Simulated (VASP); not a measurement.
# H2C18S in VASP: a series of runs, part 3 of 3

VASP 6.6.1. The steps go on from the part before.

## 5. Single point, PBEsol

Input file INCAR:

```
  PREC = Accurate
  ENCUT = 520
  EDIFF = 1E-7
  ISMEAR = 0
  SIGMA = 0.05
  LREAL = Auto
  LASPH = T
  NELM = 100
  ALGO = Fast
  ISIF = 2
  LWAVE = F
  LCHARG = F
  GGA = PS
  NBANDS = 56
```

Input file KPOINTS:

```
Automatic mesh
0
Gamma
  2 2 1
```

Input file POSCAR:

```
H2C18S
1.0
    7.3980000000      0.0000000000      0.0000000000
   -3.6990000000      6.4068560000      0.0000000000
    0.0000000000      0.0000000000     12.0000000000
C S H
18 1 2
Direct
    0.0016135946      0.0076686599      0.0658206667
    0.2252481643      0.1206563719      0.0657930000
    0.0016192318      0.3410343544      0.0656920000
    0.2252304447      0.4539710273      0.0657680000
    0.0016032810      0.6743098331      0.0657687500
    0.2252095228      0.7872863070      0.0658004167
    0.3349833527      0.0076998765      0.0657191667
    0.5585922535      0.1206827499      0.0654865000
    0.3349920379      0.3410273307      0.0657180000
    0.5585906395      0.4539674374      0.0656050833
    0.3349567822      0.6743415179      0.0657565833
    0.5585911786      0.7873104999      0.0656415000
    0.6682885811      0.0076869216      0.0655061667
    0.8918903951      0.1206396710      0.0656583333
    0.6682963373      0.3410327936      0.0654683333
    0.8918785010      0.4539757098      0.0655945833
    0.6682903463      0.6743187298      0.0657026667
    0.8918749695      0.7872630507      0.0658115000
    0.7120818415      0.1920890683      0.3823248333
    0.5434041375      0.0419904864      0.3277132500
    0.8410054200      0.1472108941      0.3234834167
```

Potentials or basis: VASP PAW PBE potentials, release 64 (C, S, H).

Started as:

```bash
$ cat potpaw_PBE.64/C/POTCAR potpaw_PBE.64/S/POTCAR potpaw_PBE.64/H/POTCAR > POTCAR
$ mpirun -np 1 vasp_std > vasp.out
```

OUTCAR:

```text
PREC = Accurate
   ENCUT = 520
   EDIFF = 1E-7
   ISMEAR = 0
   LREAL = Auto
   LASPH = T
   NELM = 100
   ISIF = 2
   GGA = PS

 ion  position               nearest neighbor table
   1  0.002  0.008  0.066-  18 1.41  14 1.43   2 1.43
   2  0.225  0.121  0.066-   9 1.41   7 1.43   1 1.43
   3  0.002  0.341  0.066-  14 1.41  16 1.43   4 1.43
   4  0.225  0.454  0.066-  11 1.41   9 1.43   3 1.43
   5  0.002  0.674  0.066-  16 1.41  18 1.43   6 1.43
   6  0.225  0.787  0.066-   7 1.41  11 1.43   5 1.43
[... 10 lines left out ...]
  17  0.668  0.674  0.066-  10 1.41  12 1.43  18 1.43
  18  0.892  0.787  0.066-   1 1.41   5 1.43  17 1.43
  19  0.712  0.192  0.382-  20 1.35  21 1.35
  20  0.543  0.042  0.328-  19 1.35
  21  0.841  0.147  0.323-  19 1.35

  LATTYP: Found a hexagonal cell.
 ALAT       =     7.3980000000
 C/A-ratio  =     1.6220600162

  Lattice vectors:

 A1 = (   7.3980000000,   0.0000000000,   0.0000000000)
 A2 = (  -3.6990000000,   6.4068560000,   0.0000000000)
 A3 = (   0.0000000000,   0.0000000000,  12.0000000000)

Analysis of symmetry for initial positions (statically):
=====================================================================
 Subroutine PRICEL returns:
 Original cell was already a primitive cell.

 Routine SETGRP: Setting up the symmetry group for a
 hexagonal supercell.

 Subroutine GETGRP returns: Found  1 space group operations
 (whereof  1 operations were pure point group operations)
 out of a pool of 24 trial point group operations.

The static configuration has the point symmetry C_1 .

Analysis of symmetry for dynamics (positions and initial velocities):
=====================================================================
 Subroutine PRICEL returns:
 Original cell was already a primitive cell.

 Routine SETGRP: Setting up the symmetry group for a
 hexagonal supercell.

 Subroutine GETGRP returns: Found  1 space group operations
 (whereof  1 operations were pure point group operations)
 out of a pool of 24 trial point group operations.

The dynamic configuration has the point symmetry C_1 .

 Subroutine INISYM returns: Found  1 space group operations
 (whereof  1 operations are pure point group operations),
 and found     1 'primitive' translations

----------------------------------------------------------------------------------------

                                     Primitive cell

  volume of cell :     568.7750

  direct lattice vectors                    reciprocal lattice vectors
     7.398000000  0.000000000  0.000000000     0.135171668  0.078041398  0.000000000
    -3.699000000  6.406856000  0.000000000     0.000000000  0.156082796  0.000000000
     0.000000000  0.000000000 12.000000000     0.000000000  0.000000000  0.083333333

  length of vectors
     7.398000000  7.398000054 12.000000000     0.156082797  0.156082796  0.083333333

  position of ions in fractional coordinates (direct lattice)
     0.001613595  0.007668660  0.065820667
     0.225248164  0.120656372  0.065793000
     0.001619232  0.341034354  0.065692000
[... 66 lines left out ...]

 Found      4 irreducible k-points:

 Following reciprocal coordinates:
            Coordinates               Weight
  0.000000  0.000000  0.000000      1.000000
  0.500000  0.000000  0.000000      1.000000
  0.000000  0.500000  0.000000      1.000000
  0.500000  0.500000  0.000000      1.000000
   k-points           NKPTS =      4   k-points in BZ     NKDIM =      4   number of bands    NBANDS=     56
   number of dos      NEDOS =    301   number of ions     NIONS =     21
   total plane-waves  NPLWV = 282240
   dimension x,y,z NGX =    56 NGY =   56 NGZ =   90
   dimension x,y,z NGXF=   112 NGYF=  112 NGZF=  180
   ions per type =              18   1   2
   NGX,Y,Z   is equivalent  to a cutoff of  12.58, 12.58, 12.47 a.u.
   NGXF,Y,Z  is equivalent  to a cutoff of  25.17, 25.17, 24.94 a.u.
 SYSTEM =  unknown system
   PREC   = accura    normal or accurate (medium, high low for compatibility)
   ISTART =      0    job   : 0-new  1-cont  2-samecut
   ICHARG =      2    charge: 1-file 2-atom 10-const
   ISPIN  =      1    spin polarized calculation?
   LNONCOLLINEAR =      F non collinear calculations
   LSORBIT =      F    spin-orbit coupling
   LASPH  =      T    aspherical Exc in radial PAW
   ENCUT  =  520.0 eV  38.22 Ry    6.18 a.u.  13.76 13.76 22.31*2*pi/ulx,y,z
   NELM   =    100;   NELMIN=  2; NELMDL= -5     # of ELM steps
   EDIFF  = 0.1E-06   stopping-criterion for ELM
   LREAL  =      T    real-space projection
   EDIFFG = 0.1E-05   stopping-criterion for IOM
   NSW    =      0    number of steps for IOM
   IBRION =     -1    ionic relax: 0-MD 1-quasi-New 2-CG
   NFREE  =      0    steps in history (QN), initial steepest desc. (CG)
   ISIF   =      2    stress and relaxation
   ISYM   =      2    0-nonsym 1-usesym 2-fastsym
   POTIM  = 0.5000    time-step for ionic-motion
   TEBEG  =    0.0;   TEEND  =   0.0 temperature during run
   PSTRESS=    0.0 pullay stress
   NELECT =      80.0000    total number of electrons
   NUPDOWN=      -1.0000    fix difference up-down
   EMIN   =  10.00;   EMAX   =-10.00  energy-range for DOS
   EFERMI =   0.00;   METHOD = LEGACY
   ISMEAR =     0;   SIGMA  =   0.05  broadening in eV -4-tet -1-fermi 0-gaus
   EFERMI_NEDOS =   21; number of points for ismear=-14 and -15
   IALGO  =     68    algorithm
   IMIX   =      4    mixing-type and parameters
     AMIX     =   0.40;   BMIX     =  1.00
     AMIX_MAG =   1.60;   BMIX_MAG =  1.00
  volume/ion in A,a.u.               =      27.08       182.78
  Fermi-wavevector in a.u.,A,eV,Ry     =   0.851382  1.608879  9.862209  0.724852
  Thomas-Fermi vector in A             =   1.967507
   LORBIT       =      0    0 simple, 1 ext, 2 COOP (PROOUT), +10 PAW based schemes
   GGA     = PS    functional components
   LHFCALC =     F    Hartree Fock is set to
   AEXX    =    0.0000 exact exchange contribution
   IVDW    =     0    specifies the selected vdW correction
   LEPSILON=     F    determine dielectric tensor
   LRPA    =     F    only Hartree local field effects (RPA)
 non-spin polarized calculation
 RMM-DIIS sequential band-by-band and
 Gauss-broadening in eV      SIGMA  =   0.05
  energy-cutoff  :      520.00
  volume of cell :      568.78
 maximum number of plane-waves:     15363
 NGX is ok and might be reduce to    56
   NGX = 27   NGY = 27   NGZ = 45

 number of electron      80.0000000 magnetization

 Free energy of the ion-electron system (eV)
  ---------------------------------------------------
  ext. energy  EPLUGINS =         0.00000000
  ---------------------------------------------------
  free energy    TOTEN  =      -184.29772347 eV

  energy without entropy =     -184.29486470  energy(sigma->0) =     -184.29629408

 E-fermi :  -1.5159     XC(G=0):  -4.3872

 val. band max:       -1.5885823597   @ k =   0.0000   0.0000   0.0000
 cond. band min:      -1.4430411260   @ k =   0.0000   0.0000   0.0000
 fundamental gap:      0.1455412337
 Fermi energy:        -1.5159338009

 k-point     1 :       0.0000    0.0000    0.0000
  band No.  band energies     occupation
      1     -20.9981      2.00000
      2     -18.4197      2.00000
      3     -18.4170      2.00000
      4     -18.4146      2.00000
      5     -18.4098      2.00000
      6     -18.4035      2.00000
[... 209 lines left out ...]
     51       4.1819      0.00000
     52       4.2261      0.00000
 [bands above 52 left out]

------------------------ aborting loop because EDIFF is reached ----------------------------------------

  FORCE on cell =-STRESS in cart. coord.  units (eV):
  Direction    XX          YY          ZZ          XY          YZ          ZX
  --------------------------------------------------------------------------------------
  -------------------------------------------------------------------------------------
  Total        2.2523633     -6.4625388     -0.1734349      1.2517345     -0.0345135      0.0220952
  in kB        6.3446619    -18.2042674     -0.4885473      3.5259997     -0.0972207      0.0622398
  external PRESSURE =      -4.1160509 kB  Pullay stress =       0.0000000 kB

 VOLUME and BASIS-vectors are now :
 -----------------------------------------------------------------------------
  energy-cutoff  :      520.00
  volume of cell :      568.78
      direct lattice vectors                 reciprocal lattice vectors
     7.398000000  0.000000000  0.000000000     0.135171668  0.078041398  0.000000000
    -3.699000000  6.406856000  0.000000000     0.000000000  0.156082796  0.000000000
     0.000000000  0.000000000 12.000000000     0.000000000  0.000000000  0.083333333

 POSITION                                       TOTAL-FORCE (eV/Angst)
 -----------------------------------------------------------------------------------
     -0.01643      0.04913      0.78985         0.011797     -0.015501     -0.004203
      1.22008      0.77303      0.78952        -0.003111      0.012671      0.001457
     -1.24951      2.18496      0.78830        -0.007417     -0.000012      0.000419
     -0.01298      2.90853      0.78922         0.008497      0.003089     -0.002018
     -2.48241      4.32021      0.78922        -0.003485     -0.012401     -0.000431
     -1.24607      5.04403      0.78961         0.002438      0.013406     -0.000498
[... 13 lines left out ...]
      3.86478      0.26903      3.93256         0.023997      0.046184      0.032326
      5.67722      0.94316      3.88180        -0.049901      0.021633      0.028158
 -----------------------------------------------------------------------------------
    total drift:                                0.001984     -0.036332     -0.027178

  FREE ENERGIE OF THE ION-ELECTRON SYSTEM (eV)
  ---------------------------------------------------
  free  energy   TOTEN  =      -184.2977234690 eV

  energy  without entropy=     -184.2948646954  energy(sigma->0) =     -184.29629408
```

It took 7 min on 1 thread of Intel Xeon Platinum 8259CL at 2.50GHz (Skylake/Cascade Lake), shared host; peak memory 0.63 GiB.

Results:

| Quantity | Value |
| --- | --- |
| Free energy | -184.2977 eV |
| Largest force | 0.091 eV/Å |
| Band gap on the k mesh | 0.15 eV, direct |

Forces on the atoms (eV/Å):
```
C    0.012 -0.016 -0.004
C   -0.003  0.013  0.001
C   -0.007  0.000  0.000
C    0.008  0.003 -0.002
C   -0.003 -0.012  0.000
C    0.002  0.013  0.000
C    0.003 -0.008  0.001
C   -0.003  0.018 -0.006
C   -0.001 -0.008  0.001
C    0.009  0.003  0.004
C   -0.006 -0.010 -0.006
C   -0.001  0.005  0.005
C   -0.015 -0.003  0.002
C    0.000  0.008  0.008
C    0.005 -0.005  0.003
C   -0.008  0.005  0.000
C    0.004 -0.017  0.002
C    0.003  0.006 -0.007
S    0.026 -0.062 -0.061
H    0.024  0.046  0.032
H   -0.050  0.022  0.028
```

Levels at points of the mesh, in eV from the valence-band top:
| k point | band 36 | band 37 | band 38 | band 39 | band 40 | band 41 | band 42 | band 43 | band 44 | band 45 |
| --- | --- | --- | --- | --- | --- | --- | --- | --- | --- | --- |
| (0.00, 0.00, 0.00) | -3.10 | -2.76 | -1.76 | -0.01 | 0.00 | 0.15 | 0.15 | 3.00 | 3.85 | 4.25 |
| (0.50, 0.00, 0.00) | -2.61 | -2.56 | -2.55 | -2.35 | -1.75 | 1.81 | 2.51 | 2.52 | 2.62 | 2.64 |
| (0.00, 0.50, 0.00) | -2.61 | -2.60 | -2.58 | -2.21 | -1.76 | 1.60 | 2.57 | 2.58 | 2.61 | 2.63 |
| (0.50, 0.50, 0.00) | -2.62 | -2.56 | -2.54 | -2.31 | -1.76 | 1.75 | 2.50 | 2.50 | 2.65 | 2.67 |

Caveat: the k mesh is coarse (spacing up to 0.49 Å⁻¹), so the values aren't converged; the PAW data sets were made with another functional, which shifts forces and pressure a little.
